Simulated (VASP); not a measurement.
A convergence study with VASP on V (bcc): one setting is varied, all else stays as given below, so the limit is that of these other settings.

```xyz
1
Lattice="-1.5150 1.5150 1.5150 1.5150 -1.5150 1.5150 1.5150 1.5150 -1.5150" Properties=species:S:1:pos:R:3 pbc="T T T"
V      0.0000     0.0000     0.0000
```

Calculation: LDA (Ceperley-Alder, Perdew-Zunger), VASP's LDA PAW potentials (set 64) (plane waves; VASP). The tightest run used: 550 eV cut-off, 27×27×27 Γ-centred mesh, tetrahedra with Blöchl corrections, potentials V_sv.

| setting | E (eV/atom) | pressure (GPa) | irreducible k-points |
|---|---|---|---|
| 4×4×4 mesh | -9.9859 | -19.62 | 8 |
| 5×5×5 mesh | -9.8522 | -17.57 | 10 |
| 6×6×6 mesh | -9.8968 | -17.64 | 16 |
| 7×7×7 mesh | -9.8952 | -18.05 | 20 |
| 8×8×8 mesh | -9.8818 | -18.18 | 29 |
| 9×9×9 mesh | -9.8727 | -17.74 | 35 |
| 10×10×10 mesh | -9.8741 | -17.54 | 47 |

**Question.** These are the cheaper rows. Estimate the results at 27×27×27 mesh, and how far the last row shown lies from them.

**Answer.** 
```tsv
quantity	tightest run	last row shown is off by
E (eV/atom)	-9.8687	-0.0054
pressure (GPa)	-17.63	0.09
```

The compound is V in the bcc structure. The cell was not relaxed at this level. The run is not spin-polarised, so no magnetic state was tried.
